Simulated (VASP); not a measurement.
VASP runs on ZrO₂ (space group P4_2/nmc) share one base input (PBE GGA, plane waves, VASP's PBE PAW potentials (set 64)) and change the settings named in each case.

**POSCAR**
```
ZrO2
1
    3.5634480000     0.0000000000     0.0000000000
    0.0000000000     3.5634480000     0.0000000000
    0.0000000000     0.0000000000     5.1718630000
Zr O
2 4
Direct
  0.0000000000   0.0000000000   0.0000000000
  0.5000000000   0.5000000000   0.5000000000
  0.0000000000   0.5000000000   0.3017700000
  0.0000000000   0.5000000000   0.8017700000
  0.5000000000   0.0000000000   0.1982300000
  0.5000000000   0.0000000000   0.6982300000
```

INCAR:
```
ALGO=Normal
EDIFF=1E-6
ENCUT=400
GGA=PE
ISIF=2
ISMEAR=0
LASPH=T
LCHARG=F
LMAXMIX=4
LREAL=F
LWAVE=F
NELM=100
PREC=Accurate
SIGMA=0.01
SYSTEM=ZrO2
```

**KPOINTS**
```
Automatic mesh
0
Gamma
  9 9 7
0 0 0
```

POTCAR, in this order: Zr_sv O (PBE.64 set). Program: vasp_std.

```tsv
change	E(σ→0) (eV/atom)	pressure (GPa)	largest force (eV/Å)
base run	-9.5486	6.14	0.165
GGA = PS	-10.0027	[?]	[?]
GGA_COMPAT = .FALSE., LNONCOLLINEAR = .TRUE., LSORBIT = .TRUE., MAGMOM = 0.0 0.0 0.0 0.0 0.0 0.0 0.0 0.0 0.0 0.0 0.0 0.0 0.0 0.0 0.0 0.0 0.0 0.0, program vasp_ncl	-9.5708	6.13	0.164
KPOINTS 2×2×1 Γ-centred mesh	-9.4122	8.55	0.055
LDAU = .TRUE., LDAUJ = 0 0, LDAUL = 2 -1, LDAUTYPE = 2, LDAUU = 4.0 0	-8.7796	[?]	[?]
```

Question: Some entries are withheld; supply them.

Answer: 
- GGA = PS, pressure (GPa): -1.38
- GGA = PS, largest force (eV/Å): 0.156
- LDAU = .TRUE., LDAUJ = 0 0, LDAUL = 2 -1, LDAUTYPE = 2, LDAUU = 4.0 0, pressure (GPa): 16.45
- LDAU = .TRUE., LDAUJ = 0 0, LDAUL = 2 -1, LDAUTYPE = 2, LDAUU = 4.0 0, largest force (eV/Å): 0.722

Energies of different potentials or functionals have different zeros.  At 400 eV the pressure can carry a Pulay error.

Left out are runs that ran out of time, are held back, or changed the cell or the kind of run, fixed moments of cells without a moment, rows past the twelfth, gaps on odd meshes, pressures of charged cells and columns that move by less than the noise.

The structure comes from a computed database's ZrO2 entry (P4_2/nmc); how it stands against other phases isn't given here. The cell was not relaxed at this level, forces remain on its atoms, its lattice was scaled by up to 2.5 %.
